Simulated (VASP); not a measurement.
Calculation: PBEsol GGA with spin-orbit coupling, VASP's PBE PAW potentials (set 64) (plane waves; VASP).

VASP ran on this input.

KPOINTS_OPT:
```
k-points along high-symmetry lines
8
Line-mode
Reciprocal
  0.000000   0.000000   0.000000 ! GAMMA
  0.500000   0.000000   0.500000 ! X

  0.500000   0.000000   0.500000 ! X
  0.625000   0.250000   0.625000 ! U

  0.375000   0.375000   0.750000 ! K
  0.000000   0.000000   0.000000 ! GAMMA

  0.000000   0.000000   0.000000 ! GAMMA
  0.500000   0.500000   0.500000 ! L

  0.500000   0.500000   0.500000 ! L
  0.500000   0.250000   0.750000 ! W

  0.500000   0.250000   0.750000 ! W
  0.500000   0.000000   0.500000 ! X
```

### KPOINTS
```
Automatic mesh
0
Gamma
9 9 9
0 0 0
```

**POSCAR**
```
TbTe
1
    0.0000000000     3.0442716677     3.0442716677
    3.0442716677     0.0000000000     3.0442716677
    3.0442716677     3.0442716677     0.0000000000
Tb Te
1 1
Direct
  0.0000000000   0.0000000000   0.0000000000
  0.5000000000   0.5000000000   0.5000000000
```

**INCAR**
```
SYSTEM = TbTe
PREC = Accurate
ENCUT = 400
EDIFF = 1E-6
NELM = 100
ALGO = Normal
LREAL = .FALSE.
LASPH = .TRUE.
ISMEAR = 0
SIGMA = 0.05
GGA = PS
LMAXMIX = 6
LWAVE = .FALSE.
LCHARG = .FALSE.
LSORBIT = .TRUE.
MAGMOM = 0 0 0 0 0 0
GGA_COMPAT = .FALSE.
```

POTCAR, in this order: Tb_3 Te (PBE.64 set). Program: vasp_ncl.

Output of the run:

File OUTCAR:
```
 ion  position               nearest neighbor table
   1  0.000  0.000  0.000-   2 3.04   2 3.04   2 3.04   2 3.04   2 3.04   2 3.04
   2  0.500  0.500  0.500-   1 3.04   1 3.04   1 3.04   1 3.04   1 3.04   1 3.04
  LATTYP: Found a face centered cubic cell.
 ALAT       =     6.0885433354
 Subroutine PRICEL returns:
 Original cell was already a primitive cell.
 Subroutine GETGRP returns: Found 48 space group operations
The static configuration has the point symmetry O_h .
The dynamic configuration has the point symmetry O_h .
The overall configuration has the point symmetry O_h .
 Subroutine INISYM returns: Found 48 space group operations
 Subroutine IBZKPT returns following result:
 Found     35 irreducible k-points:

 Following reciprocal coordinates:
            Coordinates               Weight
  0.000000  0.000000  0.000000      1.000000
  0.111111  0.000000  0.000000      8.000000
  0.222222  0.000000  0.000000      8.000000
  0.333333  0.000000  0.000000      8.000000
  0.444444  0.000000  0.000000      8.000000
  0.111111  0.111111  0.000000      6.000000
  0.222222  0.111111  0.000000     24.000000
  0.333333  0.111111  0.000000     24.000000
...
```

**OSZICAR**
```
       N       E                     dE             d eps       ncg     rms          rms(c)
DAV:   1     0.559626104099E+02    0.55963E+02   -0.55220E+03  1548   0.962E+02
DAV:   2    -0.795732948921E+01   -0.63920E+02   -0.60804E+02  1928   0.259E+02
DAV:   3    -0.115523780167E+02   -0.35950E+01   -0.35526E+01  1998   0.455E+01
DAV:   4    -0.116319326952E+02   -0.79555E-01   -0.78438E-01  2104   0.747E+00
DAV:   5    -0.116342575558E+02   -0.23249E-02   -0.23118E-02  2018   0.105E+00    0.219E+01
DAV:   6    -0.116145562276E+02    0.19701E-01   -0.61552E-02  2024   0.167E+00    0.133E+01
DAV:   7    -0.116186444450E+02   -0.40882E-02   -0.26754E-02  2126   0.126E+00    0.582E+00
DAV:   8    -0.116194184864E+02   -0.77404E-03   -0.93205E-04  1950   0.285E-01    0.206E-01
DAV:   9    -0.116187940144E+02    0.62447E-03   -0.27409E-03  1894   0.331E-01    0.800E-02
DAV:  10    -0.116188046888E+02   -0.10674E-04   -0.17811E-04  1898   0.111E-01    0.242E-02
DAV:  11    -0.116188048869E+02   -0.19811E-06   -0.32063E-06  2168   0.161E-02
   1 F= -.11618805E+02 E0= -.11617859E+02  d E =-.189245E-02  mag=     0.0000     0.0000    -0.0000
       N       E                     dE             ncg
       N       E                     dE             ncg
```

OUTCAR:
```
------------------------ aborting loop because EDIFF is reached ----------------------------------------
  FORCE on cell =-STRESS in cart. coord.  units (eV):
  Direction    XX          YY          ZZ          XY          YZ          ZX
  --------------------------------------------------------------------------------------
  Total       -0.0090390     -0.0090390     -0.0090390      0.0000000     -0.0000000      0.0000000
  in kB       -0.2566544     -0.2566544     -0.2566544      0.0000000     -0.0000000      0.0000000
  external PRESSURE =      -0.2566544 kB  Pullay stress =       0.0000000 kB
  volume of cell :       56.43
      direct lattice vectors                 reciprocal lattice vectors
     0.000000000  3.044271668  3.044271668    -0.164242898  0.164242898  0.164242898
     3.044271668  0.000000000  3.044271668     0.164242898 -0.164242898  0.164242898
     3.044271668  3.044271668  0.000000000     0.164242898  0.164242898 -0.164242898
  FREE ENERGIE OF THE ION-ELECTRON SYSTEM (eV)
  ---------------------------------------------------
  free  energy   TOTEN  =       -11.6188048869 eV

  energy  without entropy=      -11.6169124344  energy(sigma->0) =      -11.61785866

 Ion:    1  E_soc:     -0.5447691

 Ion:    2  E_soc:     -0.1844343
```
(Selected blocks of OUTCAR.)

The 4f electrons are frozen in the core of the lanthanide potential, so 4f levels, which can set the real gap, and their magnetism are missing.

The structure comes from a computed database's TbTe entry (Fm-3m); how it stands against other phases isn't given here. It was relaxed first.
